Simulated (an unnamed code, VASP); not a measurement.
# Te2Mo (2H-MoTe2 bilayer, 2H (AA')): VASP beside the unnamed code, part 2 of 2

One calculation is typed for both programs; each brings its own data sets. How far apart do they land? Of the first pair: The structure shown is the start of the unnamed-code relaxation below; VASP solves that cell, so the two are compared at the walk's first step.

VASP 6.6.1 and the unnamed code.

So far: The structure; the unnamed code: relaxation, PBE with D3(BJ); VASP: single point, PBE with D3(BJ), start cell, pair 1.

### 3. VASP: single point, PBE with D3(BJ), start cell, pair 1 (continued)

Level of this step: PBE with D3(BJ), no spin polarisation; plane waves and PAW (Te, Mo_sv) (VASP).

Numbers of over 12 decimals in the logs are rounded to 6 here.

From OUTCAR (step 3):

```text
ion  position               nearest neighbor table
   1  0.333  0.667  0.176-   5 2.79   5 2.79   5 2.79
   2  0.333  0.667  0.259-   5 2.79   5 2.79   5 2.79
   3  1.000  1.000  0.331-   6 2.79   6 2.79   6 2.79
   4  1.000  1.000  0.414-   6 2.79   6 2.79   6 2.79
   5  1.000  1.000  0.217-   1 2.79   1 2.79   1 2.79   2 2.79   2 2.79   2 2.79
   6  0.333  0.667  0.373-   4 2.79   4 2.79   4 2.79   3 2.79   3 2.79   3 2.79

  LATTYP: Found a hexagonal cell.
 ALAT       =     3.5500000000
 C/A-ratio  =    12.8158904225

 Subroutine GETGRP returns: Found 12 space group operations
 (whereof  6 operations were pure point group operations)

The static configuration has the point symmetry C_3v.
 The point group associated with its full space group is D_3d.

 Found     12 irreducible k-points:

   k-points           NKPTS =     12   k-points in BZ     NKDIM =     12   number of bands    NBANDS=     32

   dimension x,y,z NGX =    24 NGY =   24 NGZ =  300
   dimension x,y,z NGXF=    48 NGYF=   48 NGZF=  600

   ENCUT  =  400.0 eV  29.40 Ry    5.42 a.u.   5.79  5.79 74.19*2*pi/ulx,y,z

   NELECT =      52.0000    total number of electrons

 k-points in reciprocal lattice and weights: Automatic mesh
   0.00000000  0.00000000  0.00000000       0.012
   0.11111111  0.00000000  0.00000000       0.074
   0.22222222 -0.00000000  0.00000000       0.074
   0.33333333  0.00000000  0.00000000       0.074
   0.44444444 -0.00000000  0.00000000       0.074
   0.11111111  0.11111111  0.00000000       0.074
   0.22222222  0.11111111  0.00000000       0.148
   0.33333333  0.11111111  0.00000000       0.148
   0.44444444  0.11111111  0.00000000       0.074
   0.22222222  0.22222222  0.00000000       0.074
   0.33333333  0.22222222  0.00000000       0.148
   0.33333333  0.33333333  0.00000000       0.025

 dipolmoment           0.000000      0.000000      0.000000 electrons x Angstroem

 average (electrostatic) potential at core
       1 -95.0900       2 -95.1119       3 -95.1119       4 -95.0900       5 -82.4494
       6 -82.4494

 E-fermi :  -0.4243

 k-point     1 :       0.0000    0.0000    0.0000
  band No.  band energies     occupation
    ...
     22      -1.6212      2.00000
     23      -1.6212      2.00000
     24      -1.6001      2.00000
     25      -1.6001      2.00000
     26      -0.9475      1.99994
     27       1.9684      0.00000
     28       1.9684      0.00000
     29       2.0762      0.00000
     30       2.0762      0.00000
     31       2.1848      0.00000
    ...

 k-point     2 :       0.1111    0.0000    0.0000
  band No.  band energies     occupation
    ...
     22      -1.8065      2.00000
     23      -1.7374      2.00000
     24      -1.6066      2.00000
     25      -1.5717      2.00000
     26      -1.0229      1.99999
     27       1.3939      0.00000
     28       1.4218      0.00000
     29       1.4520      0.00000
     30       1.5047      0.00000
     31       1.7810      0.00000
    ...

 k-point     3 :       0.2222   -0.0000    0.0000
  band No.  band energies     occupation
    ...
     22      -1.9029      2.00000
     23      -1.8316      2.00000
     24      -1.7933      2.00000
     25      -1.6898      2.00000
     26      -1.5308      2.00000
     27       0.4470      0.00000
     28       0.6611      0.00000
     29       1.0155      0.00000
     30       1.1627      0.00000
     31       1.3535      0.00000
    ...

 Edisp (eV)   -2.69878

  Total      -4.94516    -4.94516    -8.43544     0.00000    -0.00000    -0.00000
  in kB     -15.95609   -15.95609   -27.21786     0.00000    -0.00000    -0.00000
  external pressure =      -19.71 kB  Pullay stress =        0.00 kB

  energy-cutoff  :      400.00
  volume of cell :      496.55
      direct lattice vectors                 reciprocal lattice vectors
     3.550000000  0.000000000  0.000000000     0.281690141  0.162633888  0.000000000
    -1.775000000  3.074390000  0.000000000     0.000000000  0.325267777  0.000000000
     0.000000000  0.000000000 45.496411000     0.000000000  0.000000000  0.021979756

 POSITION                                       TOTAL-FORCE (eV/Angst)
 -----------------------------------------------------------------------------------
     -0.00000      2.04959      8.00000        -0.000000      0.000000      1.067480
     -0.00000      2.04959     11.77410         0.000000      0.000000     -0.984871
      1.77500      3.07439     15.07410        -0.000000      0.000000      0.984871
      1.77500      3.07439     18.84821         0.000000     -0.000000     -1.067480
      1.77500      3.07439      9.88705         0.000000      0.000000     -0.016684
     -0.00000      2.04959     16.96115        -0.000000     -0.000000      0.016684
 -----------------------------------------------------------------------------------
    total drift:                                0.001387      0.000801     -0.000027

  FREE ENERGIE OF THE ION-ELECTRON SYSTEM (eV)
  ---------------------------------------------------
  free  energy   TOTEN  =       -38.5827863100 eV

  energy  without entropy=      -38.5827637398  energy(sigma->0) =      -38.58277502

 vacuum level on the upper side and lower side of the slab         3.864         3.864

 total charge
# of ion       s       p       d       tot
------------------------------------------
    1        1.385   1.949   0.052   3.386
    2        1.388   1.943   0.055   3.386
    3        1.388   1.943   0.055   3.386
    4        1.385   1.949   0.052   3.386
    5        2.238   6.126   3.892  12.256
    6        2.238   6.126   3.892  12.256
--------------------------------------------------
tot         10.021  20.035   7.998  38.054

[... 3 further parts left out ...]
```

### 4. Comparison

Known differences besides the potentials themselves: the unnamed code cuts the interaction across the vacuum, VASP repeats the sheet with a dipole correction (LDIPOL); the data sets hold 92 valence electrons in the unnamed code (on its default PAW (the set named soft_2) files) and 52 in VASP; the cutoff is 420 eV in the unnamed code and 400 eV in VASP. Total energies have different zeros and are not compared.

Forces (eV/Å; atoms numbered as in POSCAR):

```
atom       unnamed x, y, z          VASP x, y, z
 Te1   0.000, 0.000, 1.077   0.000, 0.000, 1.067
 Te2  0.000, 0.000, -0.996  0.000, 0.000, -0.985
 Te3   0.000, 0.000, 0.996   0.000, 0.000, 0.985
 Te4  0.000, 0.000, -1.077  0.000, 0.000, -1.067
 Mo5  0.000, 0.000, -0.016  0.000, 0.000, -0.017
 Mo6   0.000, 0.000, 0.016   0.000, 0.000, 0.017
```

The forces differ by 4.9 meV/Å r.m.s., which is 1.0 % of the r.m.s. force of 0.484 eV/Å (both taken over all components). Where the cell holds vacuum, a pressure given here is an average over it and none of the material.

### 5. The unnamed code: relaxation, PBE with D3(BJ)

This run makes the geometry at which the two programs are then compared.

The structure compared here is the end of the unnamed-code relaxation.

This is the run of step 2 again, met here at its other cell.

### 6. VASP: single point, PBE with D3(BJ), relaxed cell, pair 2

The same cell, functional, mesh and smearing now go to VASP, with its own data sets.

File INCAR:

```
SYSTEM = Te2Mo
PREC = Accurate
ENCUT = 400
EDIFF = 1E-06
NELM = 120
ISMEAR = -1
SIGMA = 0.05
LREAL = .FALSE.
ALGO = Normal
GGA = PE
IVDW = 12
NBANDS = 32
LASPH = .TRUE.
LORBIT = 11
LWAVE = .FALSE.
LCHARG = .FALSE.
ISIF = 2
LDIPOL = .TRUE.
IDIPOL = 3
DIPOL = 0.5 0.5 0.295
LVHAR = .TRUE.
GGA_COMPAT = .FALSE.
EFERMI = MIDGAP
NELMDL = -8
KPAR = 2
```

File POSCAR:

```
Te2Mo
1.0
    3.5006685732      0.0000000000      0.0000000000
   -1.7503342866      3.0316679146      0.0000000000
    0.0000000000      0.0000000000     45.4964105238
Te Mo
4 2
Direct
    0.3333333333      0.6666666666      0.1798642536
    0.3333333333      0.6666666666      0.2597419090
    0.9999999999      1.0000000000      0.3303750903
    0.9999999999      1.0000000000      0.4102527457
    0.9999999999      1.0000000000      0.2197795638
    0.3333333333      0.6666666666      0.3703374355
```

File KPOINTS:

```
Automatic mesh
0
Gamma
9 9 1
0 0 0
```

The projector-augmented-wave data sets are Te and Mo_sv (PBE family, release 64).

Command:

```console
mpirun -np 2 vasp_std
```

The log of the run:

```text
[... set-up lines as in an earlier step ...]
 entering main loop
       N       E                     dE             d eps       ncg     rms          rms(c)
DAV:   1     0.368376968979E+03    0.36838E+03   -0.21943E+04   992   0.101E+03
DAV:   2    -0.725079902945E+01   -0.37563E+03   -0.36948E+03  1056   0.253E+02
DAV:   3    -0.361792734281E+02   -0.28928E+02   -0.28567E+02   968   0.647E+01
DAV:   4    -0.372347638835E+02   -0.10555E+01   -0.10486E+01  1136   0.119E+01
[...]
DAV:  27    -0.359606566347E+02   -0.46926E-05   -0.20664E-07   544   0.176E-03    0.127E-03
DAV:  28    -0.359606581821E+02   -0.15475E-05   -0.31717E-08   488   0.612E-04    0.113E-03
DAV:  29    -0.359606587360E+02   -0.55387E-06   -0.76005E-09   480   0.289E-04
   1 F= -.38807625E+02 E0= -.38807618E+02  d E =-.143729E-04
```

From OUTCAR (step 6):

```text
 Edisp (eV)   -2.84697

  Total      -0.20915    -0.20915    -0.11273     0.00000    -0.00000     0.00000
  in kB      -0.69399    -0.69399    -0.37404     0.00000    -0.00000     0.00000
  external pressure =       -0.59 kB  Pullay stress =        0.00 kB

 POSITION                                       TOTAL-FORCE (eV/Angst)
 -----------------------------------------------------------------------------------
     -0.00000      2.02111      8.18318        -0.000000      0.000000     -0.016504
     -0.00000      2.02111     11.81732        -0.000000      0.000000      0.014448
      3.50067      0.00000     15.03088         0.000000     -0.000000     -0.014448
      3.50067      0.00000     18.66503         0.000000     -0.000000      0.016504
      3.50067      0.00000      9.99918        -0.000000     -0.000000      0.002965
     -0.00000      2.02111     16.84902         0.000000      0.000000     -0.002965
 -----------------------------------------------------------------------------------
    total drift:                                0.000001      0.000000     -0.000067

  FREE ENERGIE OF THE ION-ELECTRON SYSTEM (eV)
  ---------------------------------------------------
  free  energy   TOTEN  =       -38.8076251770 eV

  energy  without entropy=      -38.8076108041  energy(sigma->0) =      -38.80761799

[... 1 part as in an earlier step ...]

[... 2 further parts left out ...]
[key lines of the parts left out:]
E-fermi :  -0.2727
```

### 7. Side by side

What differs besides the data sets and the points named for the pairs above, as far as they apply: the data sets hold 92 valence electrons in the unnamed code (on its default PAW (the set named soft_2) files) and 52 in VASP. Total energies have different zeros and are not compared.

The two programs side by side:

```
              quantity  unnamed  VASP  difference
gap on the k mesh (eV)   0.907  0.901      +0.006
```

The largest component of a force difference here is 16 meV/Å. A gap on the mesh is an upper bound, since the band edges may lie between its points. Where the cell holds vacuum, a pressure given here is an average over it and none of the material.

### 8. Results

```json
{
 "r.m.s. force difference (single point, PBE with D3(BJ), start cell, pair 1)": "1.0 % of the r.m.s. force",
 "difference in gap on the k mesh (single point, PBE with D3(BJ), relaxed cell, pair 2)": "0.0064 eV",
 "r.m.s. force difference (single point, PBE with D3(BJ), relaxed cell, pair 2)": "7.2 meV/Å"
}
```

**Reading.** The r.m.s. force difference is 7.2 meV/Å (single point, PBE with D3(BJ), relaxed cell, pair 2), within the 12 meV/Å picked in this series as the mark of a large difference. The data sets hold unlike numbers of valence electrons (92 in the unnamed code and 52 in VASP), so part of the differences may come from the potentials. How closely two codes agree says nothing of how well the functional describes the real material.

[Lines on the potential files, build, host, timing and source positions are cut from VASP's logs without a mark.]

[Logs are printed without paths, hosts, clocks, repeated set-up lines and the standing remarks that a program may print on its own settings, such as how far it seeks lower states.]

[Hosts, paths, dates, database ids (printed as entryN), source tags and the programs' standing remarks are cut or masked in the printed files.]

[VASP runs that did not converge can be left out without a line of their own.]
